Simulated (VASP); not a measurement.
Level of theory: PBE GGA, VASP's PBE PAW potentials (set 64) (plane waves; VASP).

Input for VASP

INCAR:
```
DIPOL  =  0.5 0.5 0.5
LCHARG  =  .False.
EDIFF  =  1E-6   ! SCF stop (eV)
NELM  =  100
SIGMA  =  0.05   ! width (eV)
SYMPREC  =  1E-4
PREC  =  Normal
LWAVE  =  .False.
LASPH  =  .True.
ENCUT  =  450   ! plane-wave cut-off (eV)
LMAXMIX  =  4   ! l cut-off of mixed one-centre charges
LORBIT  =  11   ! lm-projected
NELMIN  =  4
LREAL  =  Auto   ! projection in real space or not
LDIPOL  =  .True.
SYSTEM  =  C in layer 6 of a Ge(100) film
LVHAR  =  .True.
ISMEAR  =  0
GGA  =  PE   ! PBE
IDIPOL  =  3
ALGO  =  Normal   ! blocked Davidson
```

File KPOINTS:
```
Automatic
0
G
 3 3 1
0 0 0
```

**POSCAR**
```
C in layer 6 of a Ge(100) film
1
    8.1458700000     0.0000000000     0.0000000000
    0.0000000000     8.1458700000     0.0000000000
    0.0000000000     0.0000000000    31.3220000000
Ge C H
43 1 16
Direct
  0.0013469063   0.0000693284   0.2706222057
  0.2500327057   0.9999362090   0.3161491078
  0.2498332550   0.2497371814   0.3622569407
  0.0069085897   0.2430696031   0.4108198452
  0.0317069531   0.0002466562   0.4611708995
  0.2501943398   0.2187683151   0.5387889670
  0.0073698687   0.2429993156   0.5894074494
  0.0004332548   0.9999896245   0.6379714453
  0.2499557895   0.0000577168   0.6838493249
  0.2493527959   0.2488805206   0.7290182491
  0.9951947705   0.4999102271   0.2719776717
  0.2499550604   0.5001224741   0.3157831911
  0.2498271878   0.7502455964   0.3621904405
  0.0069686697   0.7572059265   0.4108039375
  0.0010734211   0.5000927496   0.4536301886
  0.2504118659   0.5002548053   0.4991145345
  0.2500897057   0.7809622191   0.5388822813
  0.0073467572   0.7571013291   0.5894098932
  0.0111795208   0.5000555412   0.6342386408
  0.2499415153   0.5000290822   0.6840246354
  0.2499867318   0.7513776410   0.7290250073
  0.4985981548   0.0000052028   0.2706075159
  0.7499295090   0.9999456561   0.3159161067
  0.7499921138   0.2393874416   0.3659528465
  0.4931236232   0.2430937152   0.4107973389
  0.4688363888   0.9999712008   0.4613564222
  0.7510967678   0.0000776803   0.5008584282
  0.7503578748   0.2485750713   0.5466334207
  0.4929406439   0.2428676258   0.5893933258
  0.4996325395   0.9998132144   0.6379791546
  0.7503269815   0.0000094252   0.6838825227
  0.7498319323   0.2542955181   0.7278749063
  0.5046536949   0.5000534069   0.2720194779
  0.7500346958   0.5003661362   0.3209785177
  0.7500582180   0.7610026527   0.3659587102
  0.4930165683   0.7571560883   0.4107504630
  0.4993437720   0.5000470405   0.4535486847
  0.7502877621   0.5001401101   0.5003396016
  0.7503068239   0.7513932976   0.5465754431
  0.4930772134   0.7574532017   0.5893405081
  0.4892119989   0.5002703350   0.6342745911
  0.7501050328   0.5000035678   0.6793504514
  0.7500613584   0.7456339388   0.7278402098
  0.2504909426   0.0000086143   0.5001733872
  0.0001990921   0.1507530054   0.2403762459
  0.0001614241   0.8491149883   0.2403652425
  0.4005873338   0.2498118789   0.7595760188
  0.0993667087   0.2497926807   0.7595581600
  0.9972948386   0.6496057667   0.2411690842
  0.9972294231   0.3502138829   0.2411546747
  0.4004637738   0.7502104553   0.7595483534
  0.0994879263   0.7502294838   0.7595333349
  0.4997159787   0.1508410647   0.2403603024
  0.4997511588   0.8491839927   0.2403694656
  0.8997423079   0.2524596724   0.7588517782
  0.5999933522   0.2525097280   0.7588546592
  0.5026125324   0.6497050102   0.2411544922
  0.5026745575   0.3503320039   0.2411789339
  0.8998424185   0.7475300916   0.7588610465
  0.6001358981   0.7474790909   0.7588283169
```

POTCAR, in this order: Ge C H (PBE.64 set). Program: vasp_std. Read from the step before: WAVECAR.

Output

File OUTCAR:
```
 ion  position               nearest neighbor table
   1  0.001  0.000  0.271-  45 1.55  46 1.55   2 2.48  23 2.49
   2  0.250  1.000  0.316-  22 2.48   1 2.48  13 2.49   3 2.50
   3  0.250  0.250  0.362-   2 2.50   4 2.50  25 2.50  12 2.51
   4  0.007  0.243  0.411-  15 2.49   3 2.50  24 2.52   5 2.54
   5  0.032  0.000  0.461-  44 2.16   4 2.54  14 2.54  27 2.60
   6  0.250  0.219  0.539-  44 2.15  29 2.54   7 2.54  16 2.61
   7  0.007  0.243  0.589-  28 2.49   8 2.50  19 2.52   6 2.54
   8  0.000  1.000  0.638-   9 2.49  31 2.49  18 2.50   7 2.50
   9  0.250  0.000  0.684-  21 2.47  10 2.47   8 2.49  30 2.49
  10  0.249  0.249  0.729-  48 1.55  47 1.56   9 2.47  20 2.48
  11  0.995  0.500  0.272-  49 1.56  50 1.56  12 2.49  34 2.52
  12  0.250  0.500  0.316-  33 2.49  11 2.49  13 2.50   3 2.51
  13  0.250  0.750  0.362-   2 2.49  14 2.50  36 2.50  12 2.50
  14  0.007  0.757  0.411-  15 2.49  13 2.50  35 2.52   5 2.54
  15  0.001  0.500  0.454-  16 2.48   4 2.49  14 2.49  38 2.51
  16  0.250  0.500  0.499-  37 2.48  15 2.48  17 2.60   6 2.61
  17  0.250  0.781  0.539-  44 2.16  40 2.54  18 2.54  16 2.60
  18  0.007  0.757  0.589-  39 2.49   8 2.50  19 2.52  17 2.54
  19  0.011  0.500  0.634-  20 2.49  18 2.52   7 2.52  42 2.55
  20  0.250  0.500  0.684-  10 2.48  21 2.49  19 2.49  41 2.50
  21  0.250  0.751  0.729-  52 1.55  51 1.55   9 2.47  20 2.49
  22  0.499  0.000  0.271-  54 1.55  53 1.55   2 2.48  23 2.49
  23  0.750  1.000  0.316-  22 2.49   1 2.49  35 2.50  24 2.50
  24  0.750  0.239  0.366-  23 2.50  25 2.52   4 2.52  34 2.55
...
```

OSZICAR:
```
       N       E                     dE             d eps       ncg     rms          rms(c)
DAV:   1    -0.248482776186E+03   -0.24848E+03   -0.11036E-04  1772   0.474E-02    0.975E-03
DAV:   2    -0.248482759477E+03    0.16709E-04   -0.95917E-05  1708   0.693E-02    0.664E-03
DAV:   3    -0.248482749328E+03    0.10148E-04   -0.20212E-05  1724   0.325E-02    0.249E-03
DAV:   4    -0.248482748871E+03    0.45689E-06   -0.12064E-05  1420   0.774E-03    0.224E-03
DAV:   5    -0.248482748905E+03   -0.33992E-07   -0.17748E-06  1076   0.277E-03
   1 F= -.24848275E+03 E0= -.24847871E+03  d E =-.808312E-02
```

**OUTCAR**
```
------------------------ aborting loop because EDIFF is reached ----------------------------------------
  FORCE on cell =-STRESS in cart. coord.  units (eV):
  Direction    XX          YY          ZZ          XY          YZ          ZX
  --------------------------------------------------------------------------------------
  Total        0.6849610      0.9459039    -11.7364495     -0.0209664     -0.0175024     -0.1204363
  in kB        0.5280219      0.7291773     -9.0473810     -0.0161626     -0.0134922     -0.0928418
  external PRESSURE =      -2.5967273 kB  Pullay stress =       0.0000000 kB
  volume of cell :     2078.38
      direct lattice vectors                 reciprocal lattice vectors
     8.145870000  0.000000000  0.000000000     0.122761596  0.000000000  0.000000000
     0.000000000  8.145870000  0.000000000     0.000000000  0.122761596  0.000000000
     0.000000000  0.000000000 31.322000000     0.000000000  0.000000000  0.031926441
 POSITION                                       TOTAL-FORCE (eV/Angst)
 -----------------------------------------------------------------------------------
      0.01097      0.00056      8.47643        -0.057473     -0.035573      0.099874
      2.03673      8.14535      9.90242        -0.006040      0.008552     -0.007667
      2.03511      2.03433     11.34661         0.024519      0.078733     -0.025655
      0.05628      1.98001     12.86770         0.003397      0.006025     -0.045143
      0.25828      0.00201     14.44479         0.114057     -0.021771     -0.003568
      2.03805      1.78206     16.87595         0.005516     -0.019245      0.075900
      0.06003      1.97944     18.46142         0.008717     -0.018901      0.022038
      0.00353      8.14579     19.98254        -0.033510      0.005389     -0.085728
      2.03611      0.00047     21.41953        -0.001461      0.004026     -0.019638
      2.03120      2.02735     22.83431         0.094834      0.028511      0.086399
      8.10673      4.07220      8.51888         0.059539     -0.001321      0.200567
      2.03610      4.07393      9.89096        -0.008185     -0.018238      0.035845
      2.03506      6.11140     11.34453         0.018260     -0.064660     -0.006920
      0.05677      6.16810     12.86720         0.009266      0.004314     -0.035434
      0.00874      4.07369     14.20860        -0.089215      0.005006      0.045959
      2.03982      4.07501     15.63327        -0.004954     -0.013646     -0.066944
      2.03720      6.36162     16.87887         0.005138      0.048877      0.048847
      0.05985      6.16725     18.46150        -0.012247      0.012402      0.025569
      0.09107      4.07339     19.86562        -0.114362      0.002691      0.057503
      2.03599      4.07317     21.42502         0.006304      0.013527     -0.031496
      2.03636      6.12062     22.83452         0.000464     -0.033751      0.054984
      4.06152      0.00004      8.47597         0.055490     -0.010412      0.108246
      6.10883      8.14543      9.89512         0.002096      0.016009      0.033654
      6.10934      1.95002     11.46238         0.001780      0.063799     -0.099934
      4.01692      1.98021     12.86699        -0.017197     -0.025937     -0.029129
      3.81908      8.14564     14.45061        -0.075315      0.012086     -0.064451
      6.11834      0.00063     15.68789        -0.015847     -0.005047      0.048455
      6.11232      2.02486     17.12165        -0.012125      0.068760     -0.029261
      4.01543      1.97837     18.46098         0.010087     -0.008917      0.028882
      4.06994      8.14435     19.98278         0.047907      0.019043     -0.071590
      6.11207      0.00008     21.42057        -0.015583     -0.002442      0.067812
      6.10803      2.07146     22.79850         0.008194     -0.047231     -0.093928
      4.11084      4.07337      8.52019        -0.055791      0.005803      0.187529
      6.10969      4.07592     10.05369        -0.001666     -0.016879     -0.112784
      6.10988      6.19903     11.46256        -0.007344     -0.070674     -0.086410
      4.01605      6.16770     12.86553        -0.005998      0.016007     -0.017999
      4.06759      4.07332     14.20605         0.097023      0.015057      0.053274
      6.11175      4.07408     15.67164        -0.002400     -0.023757     -0.022932
      6.11190      6.12075     17.11984         0.004555     -0.049646     -0.023258
      4.01654      6.17012     18.45932         0.007955     -0.010735      0.024734
      3.98506      4.07514     19.86675         0.092944     -0.005888      0.046980
      6.11026      4.07296     21.27861         0.007159     -0.002952      0.033692
      6.10990      6.07384     22.79741        -0.001934      0.047437     -0.079634
      2.04047      0.00007     15.66643        -0.023144     -0.007412     -0.023805
      0.00162      1.22801      7.52906        -0.000933      0.012538     -0.003035
      0.00131      6.91678      7.52872        -0.000383      0.010581      0.014153
      3.26313      2.03494     23.79144        -0.088191      0.001801     -0.085771
      0.80943      2.03478     23.79088        -0.010972      0.002121     -0.016311
      8.12383      5.29160      7.55390        -0.076474      0.000856      0.075237
      8.12330      2.85280      7.55345        -0.077275      0.004882      0.080549
      3.26213      6.11112     23.79057        -0.023661      0.000673     -0.039999
      0.81042      6.11127     23.79010         0.020550      0.000795     -0.037483
      4.07062      1.22873      7.52857        -0.000784      0.001252      0.006674
      4.07091      6.91734      7.52885        -0.001325     -0.003275      0.003538
      7.32918      2.05650     23.76876        -0.053748      0.069631     -0.115974
      4.88747      2.05691     23.76885         0.040637      0.067386     -0.115497
      4.09422      5.29241      7.55344         0.073732     -0.008141      0.084234
      4.09472      2.85376      7.55421         0.074849      0.008659      0.085354
      7.33000      6.08928     23.76905        -0.050818     -0.069474     -0.117449
      4.88863      6.08887     23.76802         0.051382     -0.067308     -0.121655
 -----------------------------------------------------------------------------------
    total drift:                                0.059187     -0.033940     -0.144161
  FREE ENERGIE OF THE ION-ELECTRON SYSTEM (eV)
  ---------------------------------------------------
  free  energy   TOTEN  =      -248.4827489054 eV

  energy  without entropy=     -248.4746657849  energy(sigma->0) =     -248.47870735

 total charge

# of ion       s       p       d       tot
------------------------------------------
    1        1.102   1.360   0.080   2.543
    2        1.121   1.237   0.053   2.411
    3        1.129   1.210   0.054   2.393
    4        1.135   1.196   0.052   2.383
    5        1.130   1.117   0.063   2.310
    6        1.130   1.116   0.063   2.309
    7        1.135   1.195   0.052   2.382
    8        1.128   1.214   0.055   2.398
    9        1.121   1.242   0.054   2.417
   10        1.102   1.359   0.080   2.541
   11        1.103   1.348   0.079   2.529
   12        1.123   1.226   0.052   2.401
   13        1.129   1.211   0.054   2.394
   14        1.135   1.195   0.052   2.382
   15        1.132   1.216   0.056   2.404
   16        1.142   1.166   0.049   2.357
   17        1.130   1.117   0.063   2.310
   18        1.134   1.196   0.052   2.382
   19        1.134   1.179   0.051   2.364
   20        1.122   1.233   0.052   2.408
   21        1.102   1.360   0.080   2.543
   22        1.102   1.360   0.080   2.543
   23        1.123   1.227   0.052   2.401
   24        1.134   1.177   0.051   2.362
...
```
(Selected blocks of OUTCAR.)

### OUTCAR
```
 val. band max:       -0.6334876921   @ k =   0.0000   0.0000   0.0000

 cond. band min:      -0.6054426935   @ k =   0.0000   0.0000   0.0000


 Fermi energy:        -0.6085258220

 k-point     1 :       0.0000    0.0000    0.0000
  band No.  band energies     occupation
      1     -13.0105      2.00000
      2     -12.2314      2.00000
      3     -12.1191      2.00000
      4     -11.5192      2.00000
      5     -11.1868      2.00000
      6     -10.8734      2.00000
      7     -10.8567      2.00000
      8     -10.8342      2.00000
      9     -10.8313      2.00000
     10     -10.7506      2.00000
     11     -10.7266      2.00000
     12     -10.7151      2.00000
     13     -10.7119      2.00000
     14     -10.6417      2.00000
     15     -10.4096      2.00000
     16     -10.1131      2.00000
     17     -10.1020      2.00000
     18      -9.4694      2.00000
     19      -9.2790      2.00000
     20      -9.2727      2.00000
     21      -9.2508      2.00000
     22      -9.0174      2.00000
     23      -9.0145      2.00000
     24      -8.9382      2.00000
     25      -8.9021      2.00000
     26      -8.8932      2.00000
     27      -8.8922      2.00000
     28      -8.8814      2.00000
     29      -8.8687      2.00000
     30      -8.4093      2.00000
     31      -7.6736      2.00000
     32      -7.6221      2.00000
     33      -7.5635      2.00000
     34      -7.5610      2.00000
     35      -7.3970      2.00000
     36      -7.2698      2.00000
     37      -7.2056      2.00000
     38      -7.0680      2.00000
     39      -7.0650      2.00000
     40      -7.0274      2.00000
     41      -6.9092      2.00000
     42      -6.0437      2.00000
     43      -6.0177      2.00000
     44      -5.9367      2.00000
     45      -5.8859      2.00000
     46      -5.8576      2.00000
     47      -4.7588      2.00000
     48      -4.7448      2.00000
     49      -4.5924      2.00000
     50      -4.0451      2.00000
     51      -4.0422      2.00000
...
```

This is a single-point run with the atoms and cell held fixed. Forces of up to 0.21 eV/Å remain, so the geometry is not fully relaxed. The stress is taken over the whole cell, vacuum included, and is not the pressure of bulk Ge.

The cell is a thin slab with vacuum, built from Ge (diamond).
